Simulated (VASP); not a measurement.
These are r2SCAN meta-GGA, VASP's PBE PAW potentials (set 64) (plane waves; VASP) values and carry that method's errors.

A VASP calculation is set up with these files.

File KPOINTS:
```
K-points
0
G
 5 5 5
```

### INCAR
```
! general
SYSTEM  = SrSnO3
PREC    = Accurate
ENCUT   = 520   ! plane-wave cut-off (eV)
LREAL   = F
LASPH   = T

! electronic loop
EDIFF   = 1E-6   ! SCF stop (eV)
NELM    = 100   ! most electronic steps
ALGO    = Normal
LMAXMIX = 4   ! l cut-off of mixed one-centre charges
LMIXTAU = T

! smearing
ISMEAR  = 0   ! Gaussian
SIGMA   = 0.05

! functional
METAGGA = R2SCAN

! ions
IBRION  = 2
NSW     = 60   ! most ionic steps
ISIF    = 3   ! ions, shape and volume
EDIFFG  = -0.02   ! ionic stop

! output
LWAVE   = F
LCHARG  = F
```

### POSCAR
```
SrSnO3
1
   -2.8423733008     2.8423733008     4.1122542673
    2.8423733008    -2.8423733008     4.1122542673
    2.8423733008     2.8423733008    -4.1122542673
Sr Sn O
2 2 6
Direct
  0.7500000000   0.2500000000   0.5000000000
  0.2500000000   0.7500000000   0.5000000000
  0.0000000000   0.0000000000   0.0000000000
  0.5000000000   0.5000000000   0.0000000000
  0.3052742649   0.8052742649   0.1105485297
  0.6947257351   0.1947257351   0.8894514703
  0.8052742649   0.6947257351   0.5000000000
  0.1947257351   0.3052742649   0.5000000000
  0.2500000000   0.2500000000   0.0000000000
  0.7500000000   0.7500000000   0.0000000000
```

POTCAR, in this order: Sr_sv Sn_d O (PBE.64 set). Program: vasp_std.

Output of the run:

File OSZICAR:
```
       N       E                     dE             d eps       ncg     rms          rms(c)
DAV:   1     0.108054363221E+04    0.10805E+04   -0.41367E+04  1920   0.229E+03
DAV:   2     0.309970937940E+02   -0.10495E+04   -0.10095E+04  2024   0.666E+02
DAV:   3    -0.157569292408E+03   -0.18857E+03   -0.18396E+03  2000   0.238E+02
DAV:   4    -0.172483480504E+03   -0.14914E+02   -0.14822E+02  2664   0.659E+01
DAV:   5    -0.173060673656E+03   -0.57719E+00   -0.57584E+00  2872   0.114E+01    0.256E+01
DAV:   6    -0.144744245802E+03    0.28316E+02   -0.29800E+01  2646   0.640E+01    0.178E+01
DAV:   7    -0.138384368323E+03    0.63599E+01   -0.45137E+00  2746   0.155E+01    0.839E+00
DAV:   8    -0.148358876524E+03   -0.99745E+01   -0.26899E+00  2488   0.113E+01    0.371E+00
DAV:   9    -0.139453025297E+03    0.89059E+01   -0.13268E+00  1874   0.703E+00    0.663E-01
DAV:  10    -0.140275737319E+03   -0.82271E+00   -0.49381E-01  2052   0.427E+00    0.990E-01
DAV:  11    -0.140214008800E+03    0.61729E-01   -0.26601E-02  2620   0.125E+00    0.756E-01
DAV:  12    -0.140356764572E+03   -0.14276E+00   -0.11515E-01  1914   0.249E+00    0.262E-01
DAV:  13    -0.140349529478E+03    0.72351E-02   -0.20553E-02  2560   0.113E+00    0.182E-01
DAV:  14    -0.140357041983E+03   -0.75125E-02   -0.60937E-03  2412   0.505E-01    0.945E-02
DAV:  15    -0.140361705166E+03   -0.46632E-02   -0.16865E-03  2432   0.342E-01    0.495E-02
DAV:  16    -0.140361578516E+03    0.12665E-03   -0.15137E-04  2638   0.975E-02    0.402E-02
DAV:  17    -0.140361796769E+03   -0.21825E-03   -0.63275E-05  2686   0.493E-02    0.162E-02
DAV:  18    -0.140361962615E+03   -0.16585E-03   -0.70115E-05  1934   0.642E-02    0.711E-03
DAV:  19    -0.140361954327E+03    0.82879E-05   -0.62819E-06  2070   0.187E-02    0.481E-03
DAV:  20    -0.140361969179E+03   -0.14853E-04   -0.75108E-06  1816   0.208E-02    0.317E-03
DAV:  21    -0.140361967070E+03    0.21091E-05   -0.69043E-07  1356   0.685E-03    0.129E-03
DAV:  22    -0.140361967874E+03   -0.80357E-06   -0.13216E-07  1144   0.274E-03
   1 F= -.14036197E+03 E0= -.14036197E+03  d E =-.140362E+03
       N       E                     dE             d eps       ncg     rms          rms(c)
DAV:   1    -0.140372093584E+03   -0.10127E-01   -0.97427E-01  1872   0.605E+00    0.713E-01
DAV:   2    -0.140366923447E+03    0.51701E-02   -0.35966E-02  2164   0.123E+00    0.381E-01
DAV:   3    -0.140364881173E+03    0.20423E-02   -0.10486E-02  2646   0.841E-01    0.141E-01
DAV:   4    -0.140364877879E+03    0.32944E-05   -0.24767E-03  2360   0.331E-01    0.834E-02
DAV:   5    -0.140364612257E+03    0.26562E-03   -0.98677E-04  2568   0.230E-01    0.330E-02
DAV:   6    -0.140364785555E+03   -0.17330E-03   -0.43778E-04  1870   0.156E-01    0.252E-02
DAV:   7    -0.140364805526E+03   -0.19971E-04   -0.17814E-04  1896   0.843E-02    0.132E-02
DAV:   8    -0.140364836345E+03   -0.30819E-04   -0.36677E-05  2172   0.410E-02    0.944E-03
DAV:   9    -0.140364827664E+03    0.86814E-05   -0.10271E-05  2042   0.201E-02    0.229E-03
DAV:  10    -0.140364835574E+03   -0.79096E-05   -0.43790E-06  1592   0.151E-02    0.244E-03
DAV:  11    -0.140364833894E+03    0.16801E-05   -0.81336E-07  1244   0.653E-03    0.138E-03
DAV:  12    -0.140364834847E+03   -0.95370E-06   -0.20542E-07  1096   0.380E-03
   2 F= -.14036483E+03 E0= -.14036483E+03  d E =-.286697E-02
       N       E                     dE             d eps       ncg     rms          rms(c)
DAV:   1    -0.140365125492E+03   -0.29160E-03   -0.31502E-02  1872   0.108E+00    0.128E-01
DAV:   2    -0.140364966186E+03    0.15931E-03   -0.11597E-03  2172   0.222E-01    0.680E-02
DAV:   3    -0.140364889280E+03    0.76906E-04   -0.33050E-04  2672   0.151E-01    0.252E-02
DAV:   4    -0.140364899295E+03   -0.10015E-04   -0.78751E-05  2352   0.589E-02    0.148E-02
DAV:   5    -0.140364882101E+03    0.17193E-04   -0.28865E-05  2556   0.393E-02    0.572E-03
DAV:   6    -0.140364894927E+03   -0.12826E-04   -0.12967E-05  1864   0.269E-02    0.432E-03
DAV:   7    -0.140364888975E+03    0.59517E-05   -0.57853E-06  1640   0.153E-02    0.234E-03
DAV:   8    -0.140364892119E+03   -0.31441E-05   -0.11166E-06  1290   0.750E-03    0.158E-03
DAV:   9    -0.140364890335E+03    0.17848E-05   -0.33279E-07  1088   0.416E-03    0.401E-04
DAV:  10    -0.140364891981E+03   -0.16462E-05   -0.22183E-07  1014   0.319E-03    0.340E-04
DAV:  11    -0.140364891476E+03    0.50449E-06   -0.62595E-08   984   0.163E-03
   3 F= -.14036489E+03 E0= -.14036489E+03  d E =-.292360E-02
       N       E                     dE             d eps       ncg     rms          rms(c)
DAV:   1    -0.140368555339E+03   -0.36634E-02   -0.49786E-01  2010   0.468E+00    0.416E-01
DAV:   2    -0.140366338470E+03    0.22169E-02   -0.17167E-02  2302   0.869E-01    0.164E-01
DAV:   3    -0.140365523656E+03    0.81481E-03   -0.19979E-03  2552   0.454E-01    0.583E-02
DAV:   4    -0.140365434882E+03    0.88774E-04   -0.90884E-04  2576   0.268E-01    0.336E-02
DAV:   5    -0.140365570979E+03   -0.13610E-03   -0.32959E-04  2032   0.133E-01    0.238E-02
DAV:   6    -0.140365596454E+03   -0.25476E-04   -0.11824E-04  1888   0.745E-02    0.161E-02
DAV:   7    -0.140365655171E+03   -0.58717E-04   -0.36726E-05  2380   0.371E-02    0.663E-03
DAV:   8    -0.140365655338E+03   -0.16726E-06   -0.41667E-06  1988   0.156E-02
   4 F= -.14036566E+03 E0= -.14036566E+03  d E =-.763862E-03
       N       E                     dE             d eps       ncg     rms          rms(c)
DAV:   1    -0.140365720576E+03   -0.65405E-04   -0.93698E-03  2020   0.641E-01    0.571E-02
DAV:   2    -0.140365674630E+03    0.45945E-04   -0.32245E-04  2304   0.120E-01    0.225E-02
DAV:   3    -0.140365652113E+03    0.22518E-04   -0.39216E-05  2556   0.639E-02    0.788E-03
DAV:   4    -0.140365656514E+03   -0.44013E-05   -0.18421E-05  2528   0.384E-02    0.463E-03
DAV:   5    -0.140365656756E+03   -0.24207E-06   -0.70149E-06  1878   0.205E-02
   5 F= -.14036566E+03 E0= -.14036566E+03  d E =-.765280E-03
       N       E                     dE             d eps       ncg     rms          rms(c)
DAV:   1    -0.140366555622E+03   -0.89911E-03   -0.36349E-01  2032   0.295E+00    0.205E-01
DAV:   2    -0.140366616229E+03   -0.60607E-04   -0.93575E-03  2040   0.502E-01    0.115E-01
DAV:   3    -0.140366394309E+03    0.22192E-03   -0.55604E-04  2662   0.179E-01    0.490E-02
DAV:   4    -0.140366405877E+03   -0.11567E-04   -0.27692E-04  2254   0.129E-01    0.266E-02
DAV:   5    -0.140366390799E+03    0.15078E-04   -0.12399E-04  2126   0.908E-02    0.669E-03
DAV:   6    -0.140366417798E+03   -0.26999E-04   -0.65311E-05  1856   0.579E-02    0.727E-03
DAV:   7    -0.140366433837E+03   -0.16039E-04   -0.16545E-05  2046   0.264E-02    0.389E-03
DAV:   8    -0.140366434518E+03   -0.68059E-06   -0.18519E-06  1508   0.981E-03
   6 F= -.14036643E+03 E0= -.14036643E+03  d E =-.777762E-03
       N       E                     dE             d eps       ncg     rms          rms(c)
DAV:   1    -0.140367687993E+03   -0.12542E-02   -0.10778E+00  2040   0.508E+00    0.350E-01
DAV:   2    -0.140367714451E+03   -0.26458E-04   -0.27536E-02  2032   0.862E-01    0.199E-01
DAV:   3    -0.140367069394E+03    0.64506E-03   -0.16632E-03  2610   0.310E-01    0.842E-02
DAV:   4    -0.140367072741E+03   -0.33467E-05   -0.85851E-04  2228   0.228E-01    0.462E-02
DAV:   5    -0.140367068107E+03    0.46345E-05   -0.39902E-04  2102   0.163E-01    0.116E-02
DAV:   6    -0.140367143635E+03   -0.75529E-04   -0.20705E-04  1872   0.103E-01    0.127E-02
DAV:   7    -0.140367207346E+03   -0.63710E-04   -0.51374E-05  2042   0.469E-02    0.686E-03
DAV:   8    -0.140367207618E+03   -0.27245E-06   -0.73987E-06  2268   0.180E-02
   7 F= -.14036721E+03 E0= -.14036721E+03  d E =-.155086E-02
```

**OUTCAR**
```
------------------------ aborting loop because EDIFF is reached ----------------------------------------
  FORCE on cell =-STRESS in cart. coord.  units (eV):
  Direction    XX          YY          ZZ          XY          YZ          ZX
  --------------------------------------------------------------------------------------
  Total        0.0794623      0.0794623     -0.0033871      0.0000000     -0.0000000      0.0000000
  in kB        0.9566491      0.9566491     -0.0407776      0.0000000     -0.0000000      0.0000000
  external PRESSURE =       0.6241735 kB  Pullay stress =       0.0000000 kB
  volume of cell :      133.08
      direct lattice vectors                 reciprocal lattice vectors
    -2.841002308  2.841002308  4.122076039     0.000000000  0.175994225  0.121298102
     2.841002308 -2.841002308  4.122076039     0.175994225  0.000000000  0.121298102
     2.841002308  2.841002308 -4.122076039     0.175994225  0.175994225  0.000000000
 POSITION                                       TOTAL-FORCE (eV/Angst)
 -----------------------------------------------------------------------------------
      0.00000      2.84100      2.06104        -0.000000     -0.000000      0.000000
      2.84100      0.00000      2.06104        -0.000000     -0.000000      0.000000
     -2.84100      2.84100      4.12208         0.000000     -0.000000      0.000000
      0.00000      0.00000      4.12208         0.000000     -0.000000      0.000000
      1.71998     -1.12103      4.12208        -0.008892     -0.008892      0.000000
      1.12103      3.96203     -0.00000         0.008892      0.008892     -0.000000
      1.12103      1.71998      4.12208         0.008892     -0.008892     -0.000000
      1.71998      1.12103      0.00000        -0.008892      0.008892     -0.000000
      0.00000      0.00000      2.06104        -0.000000     -0.000000      0.000000
      0.00000      0.00000      6.18311         0.000000     -0.000000      0.000000
 -----------------------------------------------------------------------------------
    total drift:                                0.000000      0.000000     -0.000000
  FREE ENERGIE OF THE ION-ELECTRON SYSTEM (eV)
  ---------------------------------------------------
  free  energy   TOTEN  =      -140.3672076180 eV

  energy  without entropy=     -140.3672076180  energy(sigma->0) =     -140.36720762

 reached required accuracy - stopping structural energy minimisation
```
(Selected blocks of OUTCAR.)

File CONTCAR:
```
SrSnO3
   1.00000000000000
    -2.8410023081809128    2.8410023081809128    4.1220760385673749
     2.8410023081809128   -2.8410023081809128    4.1220760385673749
     2.8410023081809128    2.8410023081809128   -4.1220760385673749
  Sr              Sn              O
     2     2     6
Direct
     0.7500000000000000    0.2500000000000000    0.5000000000000000
     0.2500000000000000    0.7500000000000000    0.5000000000000000
     1.0000000000000000    0.0000000000000000    0.0000000000000000
     0.5000000000000000    0.5000000000000000    0.0000000000000000
     0.3027057622034481    0.8027057622034480    0.1054115243068944
     0.6972942377965520    0.1972942377965519    0.8945884756931056
     0.8027057622034480    0.6972942377965520    0.5000000000000000
     0.1972942377965519    0.3027057622034481    0.5000000000000000
     0.2500000000000000    0.2500000000000000    0.0000000000000000
     0.7500000000000000    0.7500000000000000    0.0000000000000000
```

The structure comes from a computed database's SrSnO3 entry (I4/mcm); how it stands against other phases isn't given here. This run relaxes it. Symmetry was kept, so distortions that lower it aren't found. The start is the result of an earlier pass.
